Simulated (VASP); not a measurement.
```xyz
4
Lattice="3.5283 0.0000 0.0000 0.0000 3.5283 0.0000 0.0000 0.0000 25.1001" Properties=species:S:1:pos:R:3 pbc="T T T"
Pb     0.0000     1.7642     8.8077
Pb     1.7642     0.0000    11.3026
Pb     0.0000     1.7642    13.7975
Pb     1.7642     0.0000    16.2924
```

Computed with r2SCAN meta-GGA, VASP's PBE PAW potentials (set 64) (plane waves; VASP). Numerical set-up: PREC = Normal, EDIFF = 1E-5, 400 eV cut-off, 8×8×1 Γ-centred mesh, first-order Methfessel-Paxton smearing of 0.10 eV, potentials Pb_d.

### Question
The ions are relaxed. Give the cell that the relaxation ends in.

### Answer

```xyz
4
Lattice="3.5283 0.0000 0.0000 0.0000 3.5283 0.0000 0.0000 0.0000 25.1001" Properties=species:S:1:pos:R:3 pbc="T T T"
Pb     0.0000     1.7642     8.7433
Pb     1.7642     0.0000    11.0515
Pb     0.0000     1.7642    14.0487
Pb     1.7642     0.0000    16.3569
```

The cell is a slab of only four layers with vacuum, built from Pb (fcc): (100) face. The lattice vectors were held fixed, and spin-orbit coupling, which matters for Pb, was left out. The spacings are those of this thin film, not of the surface of a thick crystal.
